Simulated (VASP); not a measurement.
Method: HSE06 screened hybrid, VASP's PBE PAW potentials (set 64) (plane waves; VASP).

The input files of a VASP run:

**INCAR**
```
SYSTEM = BiSi63
PREC = Normal
ENCUT = 400
EDIFF = 1E-5
NELM = 50
ALGO = Normal
LREAL = Auto
LASPH = .TRUE.
ISMEAR = 0
SIGMA = 0.05
GGA = PE
LMAXMIX = 4
LWAVE = .FALSE.
LCHARG = .FALSE.
NELMIN = 4
ISYM = 0
NELECT = 255.0
ISPIN = 2
NUPDOWN = 1
MAGMOM = 64*0.0156
LORBIT = 10
HFSCREEN = 0.2
AEXX = 0.25
LHFCALC = .TRUE.
PRECFOCK = Fast
ISIF = 0
```

File POSCAR:
```
BiSi63
10.9370750
  0.9999999726   0.0000000000   0.0000000000
  0.0000000000   0.9999999726   0.0000000000
  0.0000000000   0.0000000000   0.9999999726
Si Bi
63 1
Cartesian
  0.4999453246   0.0000345544   0.0001355767
  0.6255760942   0.1235979599   0.1239595507
  0.7502112727   0.2496050484   0.9999754317
  0.8764804938   0.3745288841   0.1239245369
  0.7502412553   0.9998852679   0.2497695358
  0.8766553709   0.1236164199   0.3746478309
  0.9999406299   0.9999027153   0.9997592345
  0.1251678171   0.1251829181   0.1252822344
  0.2498170058   0.2497781980   0.0001194930
  0.3751496425   0.3751038902   0.1245860391
  0.4998899085   0.4998575879   0.0000262760
  0.6250843073   0.6251010082   0.1242482501
  0.7501989716   0.7502135123   0.9999091042
  0.8749632456   0.8749903230   0.1252716224
  0.2498301660   0.0002781129   0.2497871983
  0.3752143699   0.1245389100   0.3752727132
  0.4989643038   0.2466314976   0.2464706427
  0.6389258270   0.3617137835   0.3617292779
  0.7536898740   0.5014391608   0.2462946938
  0.8759541798   0.6251811952   0.3753057111
  0.4999306356   0.0000106997   0.4997891351
  0.6249325958   0.1242968808   0.6250888997
  0.7537180900   0.2463196810   0.5011416956
  0.8760432029   0.3750450606   0.6252364072
  0.7500814273   0.0001322015   0.7500702618
  0.8749618213   0.1251329032   0.8750762809
  0.9997991715   0.4999267917   0.0002498067
  0.1235135141   0.6256360876   0.1238546155
  0.2496513223   0.7502970325   0.0000035296
  0.3744870458   0.8767407575   0.1238306603
  0.0001621317   0.2497833742   0.2497177445
  0.1243302724   0.3751590481   0.3752177178
  0.2464705140   0.4988572206   0.2463358495
  0.3613704401   0.6390526499   0.3614256783
  0.5013526319   0.7537194474   0.2461958315
  0.6251169535   0.8759093880   0.3753278383
  0.9997393636   0.9998968316   0.4998036737
  0.1234309683   0.1233989961   0.6257164082
  0.2462006120   0.2462944714   0.4987602818
  0.3605943974   0.3610667592   0.6397489133
  0.6389410792   0.6388323743   0.6395460093
  0.7534673077   0.7534180818   0.4988442548
  0.8764173162   0.8765959711   0.6257392303
  0.2497779701   0.9998877431   0.7501342017
  0.3745297037   0.1234735808   0.8769229076
  0.5011368709   0.2461774629   0.7537748752
  0.6250385191   0.3749741612   0.8762575168
  0.7538156393   0.4985630354   0.7538420680
  0.8767344611   0.6256334866   0.8768538878
  0.9999437926   0.7503093523   0.2497602484
  0.1235270259   0.8768308622   0.3746677554
  0.9999797598   0.4999105698   0.4997985061
  0.1240819756   0.6251567380   0.6250926564
  0.2462809080   0.7537782729   0.5010536185
  0.3751379940   0.8759819297   0.6251980709
  0.9999813868   0.2497039803   0.7501902114
  0.1233566808   0.3745885612   0.8771049195
  0.2458658644   0.5014601648   0.7540211072
  0.3750610897   0.6251956134   0.8763286971
  0.4987364349   0.7537953735   0.7538149485
  0.6256098606   0.8768146082   0.8768815635
  0.9999659482   0.7502550789   0.7500662876
  0.1251321557   0.8749946745   0.8750562421
  0.4995321242   0.4998742150   0.5006891826
```

File KPOINTS:
```
Automatic mesh
0
G
1 1 1
0 0 0
```

POTCAR, in this order: Si Bi (PBE.64 set). Program: vasp_gam. Read from the step before: WAVECAR.

The run wrote:

OSZICAR:
```
       N       E                     dE             d eps       ncg     rms          rms(c)
DAV:   1    -0.405296097240E+03   -0.40530E+03   -0.12665E+01   648   0.798E+00    0.195E+01
DAV:   2    -0.405430572506E+03   -0.13448E+00   -0.41803E-01   711   0.142E+00    0.127E+01
DAV:   3    -0.405420887373E+03    0.96851E-02   -0.23852E-02   747   0.282E-01    0.755E+00
DAV:   4    -0.405413900853E+03    0.69865E-02   -0.38385E-03   720   0.122E-01    0.436E+00
DAV:   5    -0.405411434540E+03    0.24663E-02   -0.11120E-03   738   0.652E-02    0.249E+00
DAV:   6    -0.405410600910E+03    0.83363E-03   -0.35068E-04   756   0.352E-02    0.142E+00
DAV:   7    -0.405410328946E+03    0.27196E-03   -0.11841E-04   774   0.194E-02    0.810E-01
DAV:   8    -0.405410243385E+03    0.85560E-04   -0.46520E-05   549   0.113E-02    0.464E-01
DAV:   9    -0.405410220620E+03    0.22765E-04   -0.25112E-05   414   0.779E-03    0.264E-01
DAV:  10    -0.405410217122E+03    0.34978E-05   -0.14260E-05   360   0.507E-03
   1 F= -.40541022E+03 E0= -.40541018E+03  d E =-.763244E-04  mag=     1.0000
```

**OUTCAR**
```
------------------------ aborting loop because EDIFF is reached ----------------------------------------
  volume of cell :     1308.29
      direct lattice vectors                 reciprocal lattice vectors
    10.937074700  0.000000000  0.000000000     0.091432127  0.000000000  0.000000000
     0.000000000 10.937074700  0.000000000     0.000000000  0.091432127  0.000000000
     0.000000000  0.000000000 10.937074700     0.000000000  0.000000000  0.091432127
 POSITION                                       TOTAL-FORCE (eV/Angst)
 -----------------------------------------------------------------------------------
      5.46794      0.00038      0.00148        -0.082021     -0.064398     -0.091604
      6.84197      1.35180      1.35575         0.063923      0.062686      0.093347
      8.20512      2.72995     10.93681        -0.059688     -0.057236     -0.107675
      9.58613      4.09625      1.35537         0.070565      0.075282      0.089001
      8.20544     10.93582      2.73175        -0.059828     -0.075808     -0.091481
      9.58805      1.35200      4.09755         0.067683      0.052391      0.109952
     10.93643     10.93601     10.93444        -0.059786     -0.058445     -0.087191
      1.36897      1.36913      1.37022         0.042246      0.041944      0.074056
      2.73227      2.73184      0.00131        -0.063367     -0.056857     -0.085015
      4.10304      4.10254      1.36261         0.055685      0.061064      0.084242
      5.46733      5.46698      0.00029        -0.052704     -0.048023     -0.084063
      6.83659      6.83678      1.35891         0.050912      0.052522      0.095089
      8.20498      8.20514     10.93608        -0.061458     -0.059633     -0.082343
      9.56954      9.56983      1.37011         0.083946      0.081553      0.076861
      2.73241      0.00304      2.73194        -0.065530     -0.054972     -0.087880
      4.10375      1.36209      4.10439         0.055791      0.050990      0.086737
      5.45721      2.69743      2.69567        -0.073498     -0.069466     -0.088446
      6.98798      3.95609      3.95626        -0.046585      0.149677      0.188505
      8.24316      5.48428      2.69374        -0.058550     -0.079182     -0.088286
      9.58038      6.83765      4.10475         0.061158      0.045437      0.088207
      5.46778      0.00012      5.46623        -0.053557     -0.054845     -0.077153
      6.83493      1.35944      6.83664         0.053879      0.064409      0.082799
      8.24347      2.69402      5.48102        -0.055304     -0.058666     -0.112111
      9.58135      4.10190      6.83826         0.054501      0.067720      0.078202
      8.20370      0.00145      8.20357        -0.062682     -0.055813     -0.091661
      9.56952      1.36859      9.57077         0.082130      0.045282      0.113233
     10.93488      5.46774      0.00273        -0.065466     -0.075889     -0.098550
      1.35088      6.84263      1.35461         0.066922      0.060671      0.097689
      2.73046      8.20605      0.00004        -0.062704     -0.059156     -0.110887
      4.09579      9.58898      1.35435         0.084086      0.063559      0.091913
      0.00177      2.73190      2.73118        -0.059131     -0.060432     -0.087790
      1.35981      4.10314      4.10378         0.056037      0.059030      0.084714
      2.69567      5.45604      2.69419        -0.069349     -0.071996     -0.086545
      3.95234      6.98937      3.95294         0.166041     -0.049569      0.199228
      5.48333      8.24349      2.69266        -0.085431     -0.050193     -0.093220
      6.83695      9.57989      4.10499         0.044893      0.057223      0.087642
     10.93422     10.93595      5.46639        -0.061332     -0.063079     -0.115884
      1.34997      1.34962      6.84351         0.063279      0.064491      0.105932
      2.69271      2.69374      5.45498        -0.050844     -0.047592     -0.095680
      3.94385      3.94901      6.99698         0.182250      0.163840     -0.027106
      6.98815      6.98696      6.99476        -0.036552     -0.030245     -0.020027
      8.24073      8.24019      5.45590        -0.066846     -0.065925     -0.078241
      9.58544      9.58740      6.84376         0.077435      0.079202      0.109275
      2.73184     10.93585      8.20427        -0.064744     -0.071540     -0.089787
      4.09626      1.35044      9.59097         0.081061      0.051253      0.099083
      5.48097      2.69246      8.24409        -0.091444     -0.060832     -0.088668
      6.83609      4.10112      9.58369         0.048108      0.067668      0.084502
      8.24454      5.45282      8.24483        -0.071504     -0.033738     -0.097433
      9.58891      6.84260      9.59022         0.074660      0.057047      0.106411
     10.93646      8.20619      2.73165        -0.079850     -0.060041     -0.091520
      1.35102      9.58996      4.09777         0.056145      0.066123      0.113283
     10.93685      5.46756      5.46633        -0.056898     -0.052291     -0.073190
      1.35709      6.83739      6.83669         0.071376      0.048773      0.083549
      2.69359      8.24413      5.48006        -0.067304     -0.050871     -0.104796
      4.10291      9.58068      6.83784         0.065796      0.055199      0.076436
     10.93687      2.73103      8.20489        -0.075083     -0.058227     -0.088894
      1.34916      4.09690      9.59296         0.052363      0.078975      0.096112
      2.68905      5.48451      8.24679        -0.055232     -0.090337     -0.091047
      4.10207      6.83781      9.58447         0.065861      0.043254      0.082509
      5.45472      8.24432      8.24453        -0.035365     -0.069242     -0.098400
      6.84234      9.58979      9.59052         0.057487      0.075709      0.107213
     10.93670      8.20560      8.20353        -0.053740     -0.065874     -0.090835
      1.36858      9.56988      9.57056         0.045514      0.078111      0.112946
      5.46342      5.46716      5.47608        -0.038354     -0.040670     -0.095258
 -----------------------------------------------------------------------------------
    total drift:                               -0.007965     -0.038479     -0.081907
  FREE ENERGIE OF THE ION-ELECTRON SYSTEM (eV)
  ---------------------------------------------------
  free  energy   TOTEN  =      -405.4102171221 eV

  energy  without entropy=     -405.4101407977  energy(sigma->0) =     -405.41017896

  exchange ACFDT corr.  =         0.00000000  see jH, gK, PRB 81, 115126

 total charge

# of ion       s       p       d       tot
------------------------------------------
    1        0.747   0.972   0.000   1.719
    2        0.748   0.964   0.000   1.712
    3        0.747   0.957   0.000   1.705
    4        0.748   0.964   0.000   1.712
    5        0.747   0.958   0.000   1.705
    6        0.748   0.965   0.000   1.712
    7        0.747   0.955   0.000   1.702
    8        0.747   0.958   0.000   1.705
    9        0.747   0.958   0.000   1.705
   10        0.747   0.958   0.000   1.705
   11        0.747   0.961   0.000   1.708
   12        0.747   0.958   0.000   1.705
   13        0.747   0.958   0.000   1.705
   14        0.747   0.957   0.000   1.705
   15        0.747   0.958   0.000   1.705
   16        0.747   0.958   0.000   1.705
   17        0.748   0.964   0.000   1.712
   18        0.765   0.936   0.000   1.700
   19        0.748   0.964   0.000   1.712
   20        0.747   0.958   0.000   1.705
   21        0.747   0.961   0.000   1.708
   22        0.747   0.958   0.000   1.705
   23        0.748   0.964   0.000   1.712
   24        0.747   0.958   0.000   1.705
...
```
(Selected blocks of OUTCAR.)

The cell is charged, with a uniform compensating background. The supercell is sampled at Γ alone, which is coarse: total energies, pressure and levels can be off, energies of defects by several tenths of an eV.

The cell is a supercell with a defect, built from Si (diamond): Bi_Si, charge +2. The second missing electron doesn't come from a level at the defect: the unpaired spin is spread almost evenly over the Si atoms, so this is Bi⁺ with a delocalised hole in the valence band, not a true +2 state of the defect. The cell's shape comes from a PBE relaxation.
